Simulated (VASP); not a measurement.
A convergence study with VASP on NaCl (rock salt): one setting is varied, all else stays as given below, so the limit is that of these other settings. Each run relaxes cell and ions from the cell shown.

```
NaCl
1.0
    0.00000     2.82000     2.82000
    2.82000     0.00000     2.82000
    2.82000     2.82000     0.00000
Na Cl
1 1
Direct
  0.00000   0.00000   0.00000
  0.50000   0.50000   0.50000
```

Computed with PBE GGA, VASP's PBE PAW potentials (set 64) (plane waves; VASP 6.6.1). The tightest run used: 550 eV cut-off, 12×12×12 Γ-centred mesh, Gaussian smearing of 0.050 eV, potentials Na_pv Cl.

Gaps are read on the run's mesh, which can miss a band edge.

```
setting     relaxed volume (Å³/atom)  E (eV/atom)  gap on the mesh (eV)  irreducible k-points
----------  ------------------------  -----------  --------------------  --------------------
2×2×2 mesh                    24.834      -3.2774                 4.663                     3
3×3×3 mesh                    23.277      -3.3806                 4.959                     4
4×4×4 mesh                    23.124      -3.3881                 4.991                     8
```

Task: These are the cheaper rows. Estimate the results at 12×12×12 mesh, and how far the last row shown lies from them.

Result: 
```csv
quantity,tightest run,last row shown is off by
relaxed volume (Å³/atom),23.103,0.021
E (eV/atom),-3.3889,0.0008
gap on the mesh (eV),4.995,-0.004
```

The compound is NaCl in the rock salt structure.
